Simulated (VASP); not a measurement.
VASP runs on CdF2 (space group Fm-3m) share one base input (PBE GGA, plane waves, VASP's PBE PAW potentials (set 64)) and change the settings named in each case.

File KPOINTS:
```
Regular mesh
0
Gamma
 7 7 7
```

### INCAR
```
ALGO  =  Normal
EDIFF  =  1E-6
ENCUT  =  400
GGA  =  PE
ISIF  =  2
ISMEAR  =  -1
LASPH  =  .TRUE.
LCHARG  =  .FALSE.
LMAXMIX  =  4
LREAL  =  .FALSE.
LWAVE  =  .FALSE.
NELM  =  100
PREC  =  Accurate
SIGMA  =  0.05
SYSTEM  =  CdF2
```

**POSCAR**
```
CdF2
3.826750
  0.0000000000   0.7071068139   0.7071068139
  0.7071068139   0.0000000000   0.7071068139
  0.7071068139   0.7071068139   0.0000000000
Cd F
1 2
Cartesian
  0.0000000000   0.0000000000   0.0000000000
  0.3535534069   0.3535534069   0.3535534069
  1.0606602208   1.0606602208   1.0606602208
```

POTCAR, in this order: Cd F (PBE.64 set). Program: vasp_std.

```json
[
 {"change": "base run", "E(σ→0) (eV/atom)": "-3.6364", "pressure (GPa)": "-4.97"},
 {"change": "GGA_COMPAT = .FALSE., LNONCOLLINEAR = .TRUE., LSORBIT = .TRUE., MAGMOM = 0.0 0.0 0.0 0.0 0.0 0.0 0.0 0.0 0.0, program vasp_ncl", "E(σ→0) (eV/atom)": "-3.6441", "pressure (GPa)": "-4.95"},
 {"change": "GGA removed, GGA_COMPAT = .FALSE., LNONCOLLINEAR = .TRUE., LSORBIT = .TRUE., MAGMOM = 0.0 0.0 0.0 0.0 0.0 0.0 0.0 0.0 0.0, POTCAR Cd F (LDA.64 set), program vasp_ncl", "E(σ→0) (eV/atom)": "-4.2512", "pressure (GPa)": "-15.57"},
 {"change": "NBANDS = 13", "E(σ→0) (eV/atom)": "-3.6364", "pressure (GPa)": "-4.95"},
 {"change": "NBANDS = 14", "E(σ→0) (eV/atom)": "-3.6364", "pressure (GPa)": "-4.97"},
 {"change": "NBANDS = 15", "E(σ→0) (eV/atom)": "-3.6364", "pressure (GPa)": "-4.97"},
 {"change": "NBANDS = 17", "E(σ→0) (eV/atom)": "-3.6364", "pressure (GPa)": "-4.97"},
 {"change": "NBANDS = 21", "E(σ→0) (eV/atom)": "-3.6364", "pressure (GPa)": "-4.98"},
 {"change": "NBANDS = 29", "E(σ→0) (eV/atom)": "-3.6364", "pressure (GPa)": "-4.99"},
 {"change": "NBANDS = 45", "E(σ→0) (eV/atom)": "-3.6364", "pressure (GPa)": "-5.01"},
 {"change": "NBANDS = 77", "E(σ→0) (eV/atom)": "-3.6364", "pressure (GPa)": "-5.01"}
]
```
 Energies of different potentials or functionals have different zeros.  At 400 eV the pressure can carry a Pulay error.

Left out are runs that ran out of time, are held back, or changed the cell or the kind of run, fixed moments of cells without a moment, rows past the twelfth, gaps on odd meshes, pressures of charged cells and columns that move by less than the noise.

The structure comes from a computed database's CdF2 entry; how it stands against other phases isn't given here. The cell was not relaxed at this level, its lattice was scaled by up to 2.5 %.
